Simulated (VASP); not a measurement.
A cell of TlBr (CsCl type) near equilibrium:

```yaml
crystal:
  lattice:
    - [3.91047, 0.00000, 0.00000]
    - [0.00000, 3.91047, 0.00000]
    - [0.00000, 0.00000, 3.91047]
  atoms:
    - { symbol: Tl, position: [0.00000, 0.00000, 0.00000] }
    - { symbol: Br, position: [0.50000, 0.50000, 0.50000] }
```

Calculation: PBEsol GGA, VASP's PBE PAW potentials (set 64) (plane waves; VASP).

Unless said otherwise, spin-orbit coupling is left out, though it shifts the bands of the heavy elements here.

| run | ΔE (meV/atom) | σxx | σyy | σzz | largest shear component, with its sign (GPa) | gap (eV) |
|---|---|---|---|---|---|---|
| as it is | 0.0 | 0.08 | 0.08 | 0.08 | 0.00 | 1.58 |
| after one change | 46.5 | 4.71 | 4.71 | 4.71 | 0.00 | 1.13 |
Stress is in GPa, positive when the cell is compressed; gaps are those on the k-mesh, and 0.00 means metallic.

Task: Which change was made?
A) shear strain γ_xz = -0.5 %
B) shear strain γ_xz = -1.5 %
C) isotropic strain of -4.0 %
D) biaxial strain of +1.0 % in the xy plane

Result: C, isotropic strain of -4.0 %

The compound is TlBr in the CsCl type structure.
